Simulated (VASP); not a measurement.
BN (zinc blende) at three volumes. Level of theory: G0W0 on PBE orbitals, VASP's PBE PAW potentials (set 64) (plane waves; VASP). Settings: PREC = Normal, 500 eV cut-off, 4×4×4 Γ-centred mesh, Gaussian smearing of 0.010 eV, potentials B_GW N_GW_new.

The mesh is coarse and the basis finite, so the quasiparticle values are not converged.

```
V (Å³/atom)  PBE gap on the mesh (eV)  G0W0 gap (eV)  PBE direct gap (eV)  G0W0 direct gap (eV)
-----------  ------------------------  -------------  -------------------  --------------------
5.67                             4.48           6.15                 8.99                 11.27
5.91                             4.43           6.08                 8.79                 11.03
6.14                             4.39           6.02                 8.60                 10.81
```

Question: Estimate the volume deformation potential dE/d ln V of the smallest direct gap at both levels.

Answer: From the outer points, about -5 eV in PBE and about -6 eV in G0W0.

Runs of the series that failed, ran out of time, didn't relax or are held back are left out.

The compound is BN in the zinc blende structure.
